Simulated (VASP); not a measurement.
Given:

```yaml
crystal:
  lattice:
    - [0.00000, 2.70978, 2.70978]
    - [2.70978, 0.00000, 2.70978]
    - [2.70978, 2.70978, 0.00000]
  atoms:
    - { symbol: Si, position: [0.00000, 0.00000, 0.00000] }
    - { symbol: Si, position: [0.25000, 0.25000, 0.25000] }
```

Calculation: PBE GGA with D3 dispersion (Becke-Johnson damping), VASP's PBE PAW potentials (set 64) (plane waves; VASP). Run with 400 eV cut-off, 9×9×9 Γ-centred mesh, tetrahedra with Blöchl corrections, potentials Si.

Problem. Tabulate the total density of states (states/eV per cell) against energy (eV; zero at the valence-band maximum or, without a gap, the Fermi level).

Solution. 
```csv
E (eV),DOS (states/eV)
-9.97,0.63
-9.61,0.86
-9.25,0.78
-8.89,0.67
-8.53,0.58
-8.17,0.39
-7.81,0.00
-7.45,0.11
-7.09,0.62
-6.73,1.51
-6.37,0.79
-6.01,0.53
-5.65,0.44
-5.29,0.35
-4.93,0.28
-4.57,0.24
-4.21,0.61
-3.85,1.04
-3.49,0.99
-3.13,1.33
-2.77,1.53
-2.41,1.45
-2.05,1.34
-1.69,1.31
-1.33,1.18
-0.97,0.62
-0.61,0.33
-0.25,0.15
0.11,0.00
0.47,0.00
0.83,0.15
1.19,0.36
1.55,0.62
1.91,1.01
2.27,1.78
2.63,1.94
2.99,0.55
3.35,1.53
3.71,1.84
4.07,1.39
```
Within 2 eV below the valence-band maximum the largest weight inside VASP's projection spheres is Si p.

The structure comes from a measured Si entry (Fd-3m) of the Crystallography Open Database, whose conditions weren't checked. It was relaxed first.
